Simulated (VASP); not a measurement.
# TlB2 (P6/mmm) in VASP: further runs

TlB2 is run at these levels: LDA; tasks: single point, relaxation of cell and atoms.

Everything below comes from runs of VASP 6.6.1. Logs are shortened: lines on timing, memory, paths and dates and some standing lists are left out, and cuts for length are marked.

## 1. The cell of the first run

The structure is hexagonal, space group P6/mmm (No. 191). The conventional cell has a = 3.084 Å, b = 3.084 Å, c = 4.727 Å, α = 90.00°, β = 90.00°, γ = 120.00°. Within 3.9 Å of Tl (site symmetry 6/mmm) lie 12 B at 2.96 Å and 6 Tl at 3.08 Å. Within 2.4 Å of B (site symmetry -6m2) lie 3 B at 1.78 Å.

## 2. Single point, LDA

Contents of INCAR:

```
SYSTEM = TlB2
  ALGO = Normal
  EDIFF = 1E-6
  ENCUT = 520
  GGA = CA
  ISIF = 2
  ISMEAR = 0
  LASPH = .TRUE.
  LCHARG = .FALSE.
  LREAL = .FALSE.
  LWAVE = .FALSE.
  NBANDS = 16
  NELM = 80
  PREC = Accurate
  SIGMA = 0.1
```

Contents of KPOINTS:

```
k-points
0
G
  15 15 8
  0 0 0
```

Contents of POSCAR:

```
TlB2
1.0
    3.0837849438      0.0000000000      0.0000000000
   -1.5418924719      2.6706361011      0.0000000000
    0.0000000000      0.0000000000      4.7269020422
Tl B
1 2
Direct
    0.0000000000      0.0000000000      0.0000000000
    0.3333333333      0.6666666667      0.5000000000
    0.6666666667      0.3333333333      0.5000000000
```

Potentials or basis: VASP PAW LDA potentials, release 64 (Tl_d, B).

Command:

```
cat potpaw_LDA.64/Tl_d/POTCAR potpaw_LDA.64/B/POTCAR > POTCAR
mpirun -np 1 vasp_std > vasp.out
```

OUTCAR:

```text
SYSTEM = TlB2
   EDIFF = 1E-6
   ENCUT = 520
   GGA = CA
   ISIF = 2
   ISMEAR = 0
   LASPH = .TRUE.
   LREAL = .FALSE.
   NELM = 80
   PREC = Accurate

 ion  position               nearest neighbor table
   1  0.000  0.000  0.000-   2 2.96   3 2.96   2 2.96   3 2.96   2 2.96   2 2.96   3 2.96   3 2.96
                             3 2.96   3 2.96   2 2.96   2 2.96
   2  0.333  0.667  0.500-   3 1.78   3 1.78   3 1.78   1 2.96   1 2.96   1 2.96   1 2.96   1 2.96
                             1 2.96
   3  0.667  0.333  0.500-   2 1.78   2 1.78   2 1.78   1 2.96   1 2.96   1 2.96   1 2.96   1 2.96
                             1 2.96

  LATTYP: Found a hexagonal cell.
 ALAT       =     3.0837849438
 C/A-ratio  =     1.5328248008

  Lattice vectors:

 A1 = (   3.0837849438,   0.0000000000,   0.0000000000)
 A2 = (  -1.5418924719,   2.6706361011,   0.0000000000)
 A3 = (   0.0000000000,   0.0000000000,   4.7269020422)

Analysis of symmetry for initial positions (statically):
=====================================================================
 Subroutine PRICEL returns:
 Original cell was already a primitive cell.

 Routine SETGRP: Setting up the symmetry group for a
 hexagonal supercell.

 Subroutine GETGRP returns: Found 24 space group operations
 (whereof 24 operations were pure point group operations)
 out of a pool of 24 trial point group operations.

The static configuration has the point symmetry D_6h.

Analysis of symmetry for dynamics (positions and initial velocities):
=====================================================================
 Subroutine PRICEL returns:
 Original cell was already a primitive cell.

 Routine SETGRP: Setting up the symmetry group for a
 hexagonal supercell.

 Subroutine GETGRP returns: Found 24 space group operations
 (whereof 24 operations were pure point group operations)
 out of a pool of 24 trial point group operations.

The dynamic configuration has the point symmetry D_6h.

 Subroutine INISYM returns: Found 24 space group operations
 (whereof 24 operations are pure point group operations),
 and found     1 'primitive' translations

----------------------------------------------------------------------------------------

                                     Primitive cell

  volume of cell :      38.9292

  direct lattice vectors                    reciprocal lattice vectors
     3.083784944  0.000000000  0.000000000     0.324276828  0.187221314  0.000000000
    -1.541892472  2.670636101  0.000000000     0.000000000  0.374442628  0.000000000
     0.000000000  0.000000000  4.726902042     0.000000000  0.000000000  0.211555050

  length of vectors
     3.083784944  3.083784944  4.726902042     0.374442628  0.374442628  0.211555050

  position of ions in fractional coordinates (direct lattice)
     0.000000000  0.000000000  0.000000000
     0.333333333  0.666666667  0.500000000
     0.666666667  0.333333333  0.500000000

  ion indices of the primitive-cell ions
   primitive index   ion index
                 1           1
                 2           2
                 3           3

----------------------------------------------------------------------------------------

 KPOINTS: k-points

Automatic generation of k-mesh.
 Grid dimensions read from file:
 generate k-points for:   15   15    8

 Generating k-lattice:

  Cartesian coordinates                     Fractional coordinates (reciprocal lattice)
     0.021618455  0.012481421  0.000000000     0.066666667  0.000000000  0.000000000
     0.000000000  0.024962842  0.000000000     0.000000000  0.066666667  0.000000000
     0.000000000  0.000000000  0.026444381     0.000000000  0.000000000  0.125000000

  Length of vectors
     0.024962842  0.024962842  0.026444381

  Shift w.r.t. Gamma in fractional coordinates (k-lattice)
     0.000000000  0.000000000  0.000000000

 Subroutine IBZKPT returns following result:
 ===========================================

 Found    135 irreducible k-points:

 Following reciprocal coordinates:
            Coordinates               Weight
  0.000000  0.000000  0.000000      1.000000
  0.066667 -0.000000  0.000000      6.000000
  0.133333 -0.000000  0.000000      6.000000
  0.200000 -0.000000  0.000000      6.000000
  0.266667 -0.000000  0.000000      6.000000
  0.333333  0.000000  0.000000      6.000000
[... 16 lines left out ...]
  0.333333  0.200000  0.000000     12.000000
  0.400000  0.200000  0.000000      6.000000
 [... further k-points ...]
   k-points           NKPTS =    135   k-points in BZ     NKDIM =    135   number of bands    NBANDS=     16
   number of dos      NEDOS =    301   number of ions     NIONS =      3
   total plane-waves  NPLWV =  20736
   dimension x,y,z NGX =    24 NGY =   24 NGZ =   36
   dimension x,y,z NGXF=    48 NGYF=   48 NGZF=   72
   ions per type =               1   2
   NGX,Y,Z   is equivalent  to a cutoff of  12.94, 12.94, 12.66 a.u.
   NGXF,Y,Z  is equivalent  to a cutoff of  25.88, 25.88, 25.32 a.u.
 SYSTEM =  TlB2
   PREC   = accura    normal or accurate (medium, high low for compatibility)
   ISTART =      0    job   : 0-new  1-cont  2-samecut
   ICHARG =      2    charge: 1-file 2-atom 10-const
   ISPIN  =      1    spin polarized calculation?
   LNONCOLLINEAR =      F non collinear calculations
   LSORBIT =      F    spin-orbit coupling
   LASPH  =      T    aspherical Exc in radial PAW
   ENCUT  =  520.0 eV  38.22 Ry    6.18 a.u.   5.73  5.73  8.79*2*pi/ulx,y,z
   NELM   =     80;   NELMIN=  2; NELMDL= -5     # of ELM steps
   EDIFF  = 0.1E-05   stopping-criterion for ELM
   LREAL  =      F    real-space projection
   EDIFFG = 0.1E-04   stopping-criterion for IOM
   NSW    =      0    number of steps for IOM
   IBRION =     -1    ionic relax: 0-MD 1-quasi-New 2-CG
   NFREE  =      0    steps in history (QN), initial steepest desc. (CG)
   ISIF   =      2    stress and relaxation
   ISYM   =      2    0-nonsym 1-usesym 2-fastsym
   POTIM  = 0.5000    time-step for ionic-motion
   TEBEG  =    0.0;   TEEND  =   0.0 temperature during run
   PSTRESS=    0.0 pullay stress
   NELECT =      19.0000    total number of electrons
   NUPDOWN=      -1.0000    fix difference up-down
   EMIN   =  10.00;   EMAX   =-10.00  energy-range for DOS
   EFERMI =   0.00;   METHOD = LEGACY
   ISMEAR =     0;   SIGMA  =   0.10  broadening in eV -4-tet -1-fermi 0-gaus
   EFERMI_NEDOS =   21; number of points for ismear=-14 and -15
   IALGO  =     38    algorithm
   IMIX   =      4    mixing-type and parameters
     AMIX     =   0.40;   BMIX     =  1.00
     AMIX_MAG =   1.60;   BMIX_MAG =  1.00
  volume/ion in A,a.u.               =      12.98        87.57
  Fermi-wavevector in a.u.,A,eV,Ry     =   1.288945  2.435752 22.604420  1.661378
  Thomas-Fermi vector in A             =   2.420867
   LORBIT       =      0    0 simple, 1 ext, 2 COOP (PROOUT), +10 PAW based schemes
   GGA     = CA    functional components
   LHFCALC =     F    Hartree Fock is set to
   AEXX    =    0.0000 exact exchange contribution
   IVDW    =     0    specifies the selected vdW correction
   LEPSILON=     F    determine dielectric tensor
   LRPA    =     F    only Hartree local field effects (RPA)
 non-spin polarized calculation
 Gauss-broadening in eV      SIGMA  =   0.10
  energy-cutoff  :      520.00
  volume of cell :       38.93
 maximum number of plane-waves:      1085
 NGX is ok and might be reduce to    24
   NGX = 11   NGY = 11   NGZ = 17

 number of electron      18.9999998 magnetization

 Free energy of the ion-electron system (eV)
  ---------------------------------------------------
  ext. energy  EPLUGINS =         0.00000000
  ---------------------------------------------------
  free energy    TOTEN  =       -15.66412719 eV

  energy without entropy =      -15.65639695  energy(sigma->0) =      -15.66026207

 E-fermi :   7.0885     XC(G=0): -11.6388

 val. band max:        7.0779305381   @ k =   0.2667   0.2000   0.5000
 cond. band min:       7.1022293422   @ k =   0.1333   0.0667   0.3750
 fundamental gap:      0.0242988041
 Fermi energy:         7.0884565770

 k-point     1 :       0.0000    0.0000    0.0000
  band No.  band energies     occupation
      1      -5.3156      2.00000
      2      -5.0140      2.00000
      3      -4.6553      2.00000
      4      -4.6553      2.00000
      5      -3.9085      2.00000
      6      -3.9085      2.00000
[... 8 lines left out ...]
     15      16.8535      0.00000
     16      21.6625      0.00000

 k-point     2 :       0.0667   -0.0000    0.0000
  band No.  band energies     occupation
      1      -5.2192      2.00000
      2      -4.9807      2.00000
      3      -4.6697      2.00000
      4      -4.6146      2.00000
      5      -3.9538      2.00000
      6      -3.9154      2.00000
[... 8 lines left out ...]
     15      16.8490      0.00000
     16      20.8119      0.00000

 k-point     3 :       0.1333   -0.0000    0.0000
  band No.  band energies     occupation
      1      -4.9838      2.00000
      2      -4.8898      2.00000
      3      -4.6531      2.00000
      4      -4.4976      2.00000
      5      -4.0754      2.00000
      6      -3.9350      2.00000
[... 8 lines left out ...]
     15      16.8038      0.00000
     16      19.2503      0.00000

 k-point     4 :       0.2000   -0.0000    0.0000
  band No.  band energies     occupation
      1      -4.9592      2.00000
      2      -4.7114      2.00000
      3      -4.3200      2.00000
      4      -4.2977      2.00000
      5      -4.2400      2.00000
      6      -3.9638      2.00000
[... 8 lines left out ...]
     15      16.6614      0.00000
     16      18.9068      0.00000
[... 324 lines left out ...]
 k-point    22 :       0.2667    0.2000    0.0000
  band No.  band energies     occupation
      1      -4.8503      2.00000
      2      -4.5839      2.00000
      3      -4.3414      2.00000
      4      -4.1864      2.00000
      5      -4.0349      2.00000
      6      -1.6895      2.00000
[... 8 lines left out ...]
     15      16.8344      0.00000
     16      18.4168      0.00000

 k-point    23 :       0.3333    0.2000    0.0000
  band No.  band energies     occupation
      1      -4.8817      2.00000
      2      -4.6181      2.00000
      3      -4.2380      2.00000
      4      -4.1841      2.00000
      5      -3.9965      2.00000
      6      -0.7510      2.00000
[... 8 lines left out ...]
     15      16.6891      0.00000
     16      19.8857      0.00000

 k-point    24 :       0.4000    0.2000    0.0000
  band No.  band energies     occupation
      1      -4.8950      2.00000
      2      -4.6288      2.00000
      3      -4.2573      2.00000
      4      -4.0930      2.00000
      5      -4.0148      2.00000
      6       0.0803      2.00000
[... 8 lines left out ...]
     15      16.6391      0.00000
     16      20.8292      0.00000

 [... further k-points ...]

------------------------ aborting loop because EDIFF is reached ----------------------------------------

  FORCE on cell =-STRESS in cart. coord.  units (eV):
  Direction    XX          YY          ZZ          XY          YZ          ZX
  --------------------------------------------------------------------------------------
  -------------------------------------------------------------------------------------
  Total        0.0371624      0.0371624     -0.0074674      0.0000000      0.0000000      0.0000000
  in kB        1.5294636      1.5294636     -0.3073289      0.0000000      0.0000000      0.0000000
  external PRESSURE =       0.9171995 kB  Pullay stress =       0.0000000 kB

 VOLUME and BASIS-vectors are now :
 -----------------------------------------------------------------------------
  energy-cutoff  :      520.00
  volume of cell :       38.93
      direct lattice vectors                 reciprocal lattice vectors
     3.083784944  0.000000000  0.000000000     0.324276828  0.187221314  0.000000000
    -1.541892472  2.670636101  0.000000000     0.000000000  0.374442628  0.000000000
     0.000000000  0.000000000  4.726902042     0.000000000  0.000000000  0.211555050

 POSITION                                       TOTAL-FORCE (eV/Angst)
 -----------------------------------------------------------------------------------
      0.00000      0.00000      0.00000        -0.000000      0.000000      0.000000
     -0.00000      1.78042      2.36345         0.000000     -0.000000      0.000000
      1.54189      0.89021      2.36345        -0.000000      0.000000     -0.000000
 -----------------------------------------------------------------------------------
    total drift:                               -0.000000      0.000000      0.000000

  FREE ENERGIE OF THE ION-ELECTRON SYSTEM (eV)
  ---------------------------------------------------
  free  energy   TOTEN  =       -15.6641271872 eV

  energy  without entropy=      -15.6563969530  energy(sigma->0) =      -15.66026207
```

Wall time 23 s (1 thread of Intel Xeon 6975P-C (Granite Rapids), shared host); peak memory 0.2 GiB.

What came out:

| Property | Result |
| --- | --- |
| Free energy | -15.6641 eV |
| Pressure | 0.1 GPa |

Caveat: spin-orbit coupling is left out, which moves the levels of the heavy elements.

## 3. Relaxation of cell and atoms, LDA

This run uses another cell than the first one, of 12.94 Å³/atom, 0.998 times its volume.

Contents of INCAR:

```
PREC     = Accurate       # precision mode
ENCUT    = 600            # plane-wave cutoff, eV
EDIFF    = 1E-6           # SCF threshold, eV
ISMEAR   = 0              # smearing method
SIGMA    = 0.1            # smearing width, eV
LREAL    = False          # projectors in reciprocal space
LASPH    = True           # aspherical terms in the spheres
NELM     = 60             # most SCF steps
ALGO     = Normal         # electronic algorithm
ISIF     = 3              # what is computed and relaxed
LWAVE    = False          # write WAVECAR
LCHARG   = False          # write CHGCAR
IBRION   = 2              # ionic algorithm
NSW      = 100            # ionic steps
EDIFFG   = -0.005         # ionic threshold
```

Contents of KPOINTS:

```
regular mesh
0
Gamma
  15 15 8
```

Contents of POSCAR:

```
TlB2
1.0
    3.0853841973      0.0000000000      0.0000000000
   -1.5426920986      2.6720210953      0.0000000000
    0.0000000000      0.0000000000      4.7105107419
Tl B
1 2
Direct
    0.0000000000      0.0000000000      0.0000000000
    0.3333333333      0.6666666667      0.5000000000
    0.6666666667      0.3333333333      0.5000000000
```

Potentials or basis: VASP PAW LDA potentials, release 64 (Tl_d, B).

Command:

```
cat potpaw_LDA.64/Tl_d/POTCAR potpaw_LDA.64/B/POTCAR > POTCAR
mpirun -np 1 vasp_std > vasp.out
```

OUTCAR:

```text
PREC = Accurate
   ENCUT = 600
   EDIFF = 1E-6
   ISMEAR = 0
   LREAL = False
   LASPH = True
   NELM = 60
   ISIF = 3
   IBRION = 2
   NSW = 100
   EDIFFG = -0.005

 ion  position               nearest neighbor table
   1  0.000  0.000  0.000-   2 2.95   3 2.95   2 2.95   3 2.95   2 2.95   2 2.95   3 2.95   3 2.95
                             3 2.95   3 2.95   2 2.95   2 2.95
   2  0.333  0.667  0.500-   3 1.78   3 1.78   3 1.78   1 2.95   1 2.95   1 2.95   1 2.95   1 2.95
                             1 2.95
   3  0.667  0.333  0.500-   2 1.78   2 1.78   2 1.78   1 2.95   1 2.95   1 2.95   1 2.95   1 2.95
                             1 2.95

  LATTYP: Found a hexagonal cell.
 ALAT       =     3.0853841973
 C/A-ratio  =     1.5267177248

  Lattice vectors:

 A1 = (   3.0853841973,   0.0000000000,   0.0000000000)
[... 278 lines left out ...]
      5      -3.8986      2.00000
      6      -3.8986      2.00000
      7       1.5249      2.00000
      8       2.0816      2.00000
      9       8.1493      0.00000
     10       8.1493      0.00000
     11      14.2989      0.00000
     12      14.2989      0.00000
     13      15.7666      0.00000
[... 354 lines left out ...]
  band No.  band energies     occupation
      1      -4.8774      2.00000
      2      -4.6153      2.00000
      3      -4.2455      2.00000
      4      -4.0849      2.00000
      5      -4.0038      2.00000
      6       0.0779      2.00000
      7       0.5766      2.00000
      8       3.2886      2.00000
      9       6.3316      2.00000
     10       7.4954      0.00000
     11       8.0786      0.00000
     12       8.6046      0.00000
     13      11.7415      0.00000

 [... further k-points ...]

------------------------ aborting loop because EDIFF is reached ----------------------------------------

  FORCE on cell =-STRESS in cart. coord.  units (eV):
  Direction    XX          YY          ZZ          XY          YZ          ZX
  --------------------------------------------------------------------------------------
  -------------------------------------------------------------------------------------
  Total       -0.0109264     -0.0109264      0.0108926     -0.0000000     -0.0000000      0.0000000
  in kB       -0.4499875     -0.4499875      0.4485949     -0.0000000     -0.0000000      0.0000000
  external PRESSURE =      -0.1504600 kB  Pullay stress =       0.0000000 kB
[... 18 lines left out ...]
  FREE ENERGIE OF THE ION-ELECTRON SYSTEM (eV)
  ---------------------------------------------------
  free  energy   TOTEN  =       -15.6653065918 eV

  energy  without entropy=      -15.6574372049  energy(sigma->0) =      -15.66137190

 reached required accuracy - stopping structural energy minimisation
```

CONTCAR:

```text
TlB2
   1.00000000000000
     3.0874299789079016    0.0000000000000383   -0.0000000000000000
    -1.5437149894038846    2.6737927941430248   -0.0000000000000000
     0.0000000000000000    0.0000000000000000    4.7126059925846642
  Tl              B
     1     2
Direct
     0.0000000000000000    0.0000000000000000    0.0000000000000000
     0.3333333332999970    0.6666666667000030    0.5000000000000000
     0.6666666667000030    0.3333333332999970    0.5000000000000000

  0.00000000E+00  0.00000000E+00  0.00000000E+00
  0.00000000E+00  0.00000000E+00  0.00000000E+00
  0.00000000E+00  0.00000000E+00  0.00000000E+00
```

Wall time 54 s (1 thread of Intel Xeon 6975P-C (Granite Rapids), shared host); peak memory 0.23 GiB.

Results:

* Free energy: -15.6653 eV
* Relaxed volume: 12.97 Å³/atom
* Relaxed cell: a = 3.087 Å, b = 3.087 Å, c = 4.713 Å, α = 90.00°, β = 90.00°, γ = 120.00°
* Space group after relaxing (to 0.05 Å): P6/mmm (No. 191)
* Energy gained by relaxing: 0.0 meV/atom
* Ionic steps: 3
* Pressure after relaxing: 0.0 GPa

Stress tensor (GPa, compression positive):
```
-0.04  0.00  0.00
 0.00 -0.04  0.00
 0.00  0.00  0.04
```

Final structure:
```xyz
3
Lattice="3.0874 0.0000 0.0000 -1.5437 2.6738 0.0000 0.0000 0.0000 4.7126" Properties=species:S:1:pos:R:3 pbc="T T T"
Tl    0.0000    0.0000    0.0000
B     0.0000    1.7825    2.3563
B     1.5437    0.8913    2.3563
```

Caveat: spin-orbit coupling is left out, which moves the levels of the heavy elements.
